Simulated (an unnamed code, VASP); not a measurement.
# Ba2SeO in two plane-wave programs, part 2 of 2

Aim: how closely do two programs agree when they are given the same cell, functional and k mesh? The cell is invented: As first built, before any earlier steps moved the atoms (in the runner's words): it takes the MgSe structure with some of its atoms replaced by other elements, volume scaled by an estimate. It may not be a known or stable phase. The cell is taken from a series of runs on this material, whose earlier steps may have relaxed, scaled, displaced or heated it; both programs get it as it stands.

VASP 6.6.1 and the unnamed code.

So far. Step 2 (unnamed code: electric field gradients, PBE): The run ends at a pressure of -0.81 GPa, with forces up to 0.23 eV/Å.

## 4. Side by side

Known differences besides the potentials themselves: the data sets hold 42 valence electrons in the unnamed code (default PAW (the set named soft_2) files) and 32 in VASP; the cutoff is 420 eV in the unnamed code and 670 eV in VASP; the unnamed code adds the response of the frozen cores to the gradients, VASP leaves it out. Total energies have different zeros and are not compared.

The two programs side by side:

| quantity | unnamed code | VASP | difference |
| --- | --- | --- | --- |
| pressure (GPa) | -0.81 | -0.86 | +0.04 |
| pressure without the unnamed code's Pulay correction (GPa) | -0.90 | -0.86 | -0.04 |
| gap on the k mesh (eV) | 2.133 | 2.132 | +0.001 |
| Vzz at Ba1 (V/Å²) | -77.1 | -74.4 | -2.7 |
| Vzz at Ba2 (V/Å²) | 156.4 | 151.1 | +5.3 |
| Vzz at Se3 (V/Å²) | -38.4 | -37.9 | -0.5 |
| Vzz at O4 (V/Å²) | 19.9 | 20.6 | -0.8 |

Forces (eV/Å; atoms numbered as in POSCAR):

| atom | unnamed code x, y, z | VASP x, y, z |
| --- | --- | --- |
| Ba1 | -0.047, 0.000, -0.223 | -0.046, 0.000, -0.222 |
| Ba2 | 0.165, 0.000, 0.066 | 0.164, 0.000, 0.066 |
| Se3 | 0.005, 0.000, -0.004 | 0.006, 0.000, -0.005 |
| O4 | -0.124, 0.000, 0.161 | -0.123, 0.000, 0.160 |

The forces differ by 0.5 meV/Å r.m.s., which is 0.5 % of the r.m.s. force of 0.10 eV/Å (both taken over all components). A gap on the mesh is an upper bound, since the band edges may lie between its points. The unnamed code's pressure holds a Pulay correction of 0.09 GPa; VASP's holds none.

## 5. Other set-ups

Further runs change the set-up of one program: the unnamed code's method, potentials or start, or VASP's data sets, cutoff or form of LDA. The table gives the unnamed code less VASP for each quantity, since a change that brings one quantity closer may part another.

| run | r.m.s. force difference (meV/Å) | pressure (GPa) | gap on the k mesh (eV) | Vzz at Ba1 (V/Å²) | Vzz at Ba2 (V/Å²) | Vzz at Se3 (V/Å²) |
| --- | --- | --- | --- | --- | --- | --- |
| as above | 0.5 | 0.045 | 0.0013 | -2.7 | 5.3 | -0.53 |
| VASP with the data sets Ba_sv, Se and O_h and a cutoff of 1230 eV | 101 | -0.80 | 0.047 | 0.94 | -3.9 | -0.11 |

## 6. VASP: single point, PBE

With cell and atoms fixed, the geometry can't cause a difference; cores, projectors, grids and the points listed under the comparison can.

INCAR reads:

```
SYSTEM = Ba2SeO
PREC = Accurate
ENCUT = 670
EDIFF = 1E-06
NELM = 100
ISMEAR = 0
SIGMA = 0.05
LREAL = .FALSE.
ALGO = Normal
GGA = PE
NBANDS = 22
LORBIT = 11
LWAVE = .FALSE.
LCHARG = .FALSE.
KPAR = 2
ISIF = 2
```

POSCAR reads:

```
Ba2SeO
1.0
    4.7404832200      0.0000000000      0.0000000000
    0.0000000000      4.4389628300      0.0000000000
   -0.0735353900      0.0000000000      6.5383073500
Ba Se O
2 1 1
Direct
    0.4996762360      0.5000000000      0.4370531020
    0.1262429400      0.0000000000      0.9948535090
    0.9963588130      0.0000000000      0.5017322050
    0.3825050120      0.5000000000      0.0670541840
```

KPOINTS reads:

```
Automatic mesh
0
Gamma
4 5 3
0 0 0
```

PAW data sets: Ba_sv_GW, Se_GW and O_GW (PBE family, release 64).

Command:

```
$ mpirun -np 2 vasp_std
```

Numbers of over 12 decimals in the logs are rounded to 6 here.

Log:

```text
[... set-up lines as in an earlier step ...]
 entering main loop
       N       E                     dE             d eps       ncg     rms          rms(c)
[... 5 cycles as in an earlier step ...]
DAV:   6    -0.238315803442E+02    0.48481E+01   -0.23778E+01  1344   0.422E+01    0.603E+00
DAV:   7    -0.237255621856E+02    0.10602E+00   -0.33901E+00  1512   0.153E+01    0.322E+00
DAV:   8    -0.236562767411E+02    0.69285E-01   -0.39511E-01  1344   0.559E+00    0.898E-01
DAV:   9    -0.236693506877E+02   -0.13074E-01   -0.58540E-02  1680   0.203E+00    0.390E-01
[...]
DAV:  13    -0.236758947953E+02   -0.57519E-04   -0.14761E-04  1472   0.114E-01    0.141E-02
DAV:  14    -0.236758962508E+02   -0.14555E-05   -0.31476E-05  1456   0.542E-02    0.477E-03
DAV:  15    -0.236758967093E+02   -0.45849E-06   -0.54818E-06  1096   0.242E-02
   1 F= -.23675897E+02 E0= -.23675897E+02  d E =-.266420E-13
```

From OUTCAR (step 6):

```text
  Total       -0.5078826     -0.8773714     -0.8204268      0.0000000      0.0000000     -0.2004426
  in kB       -5.9143149    -10.2170284     -9.5539064      0.0000000      0.0000000     -2.3341627
  external PRESSURE =      -8.5617499 kB  Pullay stress =       0.0000000 kB

 POSITION                                       TOTAL-FORCE (eV/Angst)
 -----------------------------------------------------------------------------------
      2.33657      2.21948      2.85759        -0.046200      0.000000     -0.220704
      0.52530      0.00000      6.50466         0.163774      0.000000      0.065959
      4.68633      0.00000      3.28048         0.005537      0.000000     -0.004624
      1.80833      2.21948      0.43842        -0.123111      0.000000      0.159368
 -----------------------------------------------------------------------------------
    total drift:                               -0.000196      0.000000      0.000035

  FREE ENERGIE OF THE ION-ELECTRON SYSTEM (eV)
  ---------------------------------------------------
  free  energy   TOTEN  =       -23.6758967093 eV

  energy  without entropy=      -23.6758967093  energy(sigma->0) =      -23.67589671

[... 2 parts as in an earlier step ...]

[... 1 further part left out ...]
[key lines of the parts left out:]
E-fermi :   2.4093
```

The run ends at a pressure of -0.86 GPa, with forces up to 0.23 eV/Å.

## 7. The unnamed code: single point, PBE

The same cell, functional, mesh and smearing now go to the unnamed code, which takes its cutoff from its data sets.

The cell is taken from a series of runs on this material, whose earlier steps may have relaxed, scaled, displaced or heated it; both programs get it as it stands.

input.yaml reads:

```yaml
crystal:
  lattice:
    - [4.74048322, 0.0, 0.0]
    - [0.0, 4.43896283, 0.0]
    - [-0.07353539, 0.0, 6.53830735]
  atoms:
    - { symbol: Ba, position: [0.499676236, 0.5, 0.437053102] }
    - { symbol: Ba, position: [0.12624294, 0.0, 0.994853509] }
    - { symbol: Se, position: [0.996358813, 0.0, 0.501732205] }
    - { symbol: O, position: [0.382505012, 0.5, 0.067054184] }
hamiltonian:
  xc: pbe
  pseudopotentials: { kind: paw }
kpoints:
  mp_grid: { grid: [4, 5, 3] }
scf:
  occupations: { method: gaussian, width: 0.05 }
  n_extra_bands: 5
output:
  forces: true
  stress: true
  eigenvalues: true
  write_density: true
  write_potential: true
  elf: true
  volumetric_format: npy
```

Command:

```
$ dft run input.yaml --threads 2 --pin off --max-ram 4608MiB --backend cpu --events-out ev --progress --plain --runs-dir out
```

Log:

```text
[...]
Crystal: 4 atoms, lattice volume = 137.584 Å³
Basis set: ecut = 420 eV, 2697 PW (Γ), exchange–correlation on 64×60×90 points (8 copies of the dense FFT grid, shifted against one another)
Bands: 26, of which v1, the nominal top of the filled ones, is band 21 counted from 1 (20 counted from 0)
Symmetry: 2 space group operations
[...]
k-points: 21 of 60 (time reversal used)
[...]
k-point 0: bands = [... 17 lower, 4.7504, 4.9329, 5.1061, 5.4460, 7.5791, 8.0216, 9.9236, 9.9588, ... 1 higher]
  k-point 1: bands = [... 17 lower, 4.6880, 4.7135, 5.1325, 5.3810, 7.8648, 8.3743, 9.4764, 10.1841, ... 1 higher]
  k-point 2: bands = [... 17 lower, 4.7213, 4.7499, 4.7950, 4.9908, 8.0457, 8.7487, 9.3796, 9.9503, ... 1 higher]
  k-point 20: bands = [... 17 lower, 4.5842, 4.7740, 4.8226, 5.0329, 8.5615, 9.2071, 9.9362, 10.3766, ... 1 higher]
[key lines of the parts left out:]
SCF converged after 7 iterations
Free energy (F): -17941.794407 eV
Fermi energy:    6.512566 eV
P = ⅓ Tr σ = -0.8132 GPa (-8.132 kbar)
```

Elapsed: 6.3 s, on 2 threads of Arm Neoverse V1, shared host; peak memory 0.39 GiB.

The run ends at a pressure of -0.81 GPa, with forces up to 0.23 eV/Å.

## 8. Differences

What differs besides the data sets and the points named for the pairs above, as far as they apply: VASP leaves aspherical gradient terms in its spheres out (LASPH is not set), the unnamed code keeps them. Total energies have different zeros and are not compared.

The two programs side by side:

| quantity | unnamed code | VASP | difference |
| --- | --- | --- | --- |
| pressure (GPa) | -0.81 | -0.86 | +0.04 |
| pressure without the unnamed code's Pulay correction (GPa) | -0.90 | -0.86 | -0.05 |
| gap on the k mesh (eV) | 2.133 | 2.131 | +0.002 |

Forces (eV/Å; atoms numbered as in POSCAR):

| atom | unnamed code x, y, z | VASP x, y, z |
| --- | --- | --- |
| Ba1 | -0.047, 0.000, -0.223 | -0.046, 0.000, -0.221 |
| Ba2 | 0.165, 0.000, 0.066 | 0.164, 0.000, 0.066 |
| Se3 | 0.005, 0.000, -0.004 | 0.006, 0.000, -0.005 |
| O4 | -0.124, 0.000, 0.161 | -0.123, 0.000, 0.159 |

The forces differ by 0.8 meV/Å r.m.s., which is 0.8 % of the r.m.s. force of 0.10 eV/Å (both taken over all components). A gap on the mesh is an upper bound, since the band edges may lie between its points. The unnamed code's pressure holds a Pulay correction of 0.09 GPa; VASP's holds none.

## 9. What the set-up changes

Further runs change the set-up of one program: the unnamed code's method, potentials or start, or VASP's data sets, cutoff or form of LDA. The table gives the unnamed code less VASP for each quantity, since a change that brings one quantity closer may part another.

| run | r.m.s. force difference (meV/Å) | pressure (GPa) | gap on the k mesh (eV) | pressure without the unnamed code's Pulay correction (GPa) |
| --- | --- | --- | --- | --- |
| as above | 0.82 | 0.043 | 0.0019 | -0.046 |
| VASP with the data sets Ba_sv, Se and O_h and a cutoff of 1230 eV | 101 | -0.80 | 0.048 | -0.89 |

## 10. Summary of results

| Property | Result |
| --- | --- |
| difference in Vzz at Ba2 (electric field gradients, PBE) | 5.3 V/Å² |
| r.m.s. force difference (single point, PBE) | 0.82 meV/Å |

The r.m.s. force difference is 0.82 meV/Å (single point, PBE), within the 12 meV/Å picked in this series as the mark of a large difference. Electric field gradients, PBE, VASP with the data sets Ba_sv, Se and O_h and a cutoff of 1230 eV: r.m.s. force difference goes from 0.5 to 101 meV/Å; the difference in pressure goes from 0.045 to -0.80 GPa; the difference in gap on the k mesh goes from 0.0013 to 0.047 eV; the difference in Vzz at Ba1 goes from -2.7 to 0.94 V/Å²; the difference in Vzz at Ba2 goes from 5.3 to -3.9 V/Å²; the difference in Vzz at Se3 goes from -0.53 to -0.11 V/Å². Single point, PBE, VASP with the data sets Ba_sv, Se and O_h and a cutoff of 1230 eV: r.m.s. force difference goes from 0.82 to 101 meV/Å; the difference in pressure goes from 0.043 to -0.80 GPa; the difference in gap on the k mesh goes from 0.0019 to 0.048 eV; the difference in pressure without the unnamed code's Pulay correction goes from -0.046 to -0.89 GPa. How closely two codes agree says nothing of how well the functional describes the real material.

[Lines on the potential files, build, host, timing and source positions are cut from VASP's logs without a mark.]

[Logs are printed without paths, hosts, clocks, repeated set-up lines and the standing remarks that a program may print on its own settings, such as how far it seeks lower states.]

[Hosts, paths, dates, database ids (printed as entryN), source tags and the programs' standing remarks are cut or masked in the printed files.]
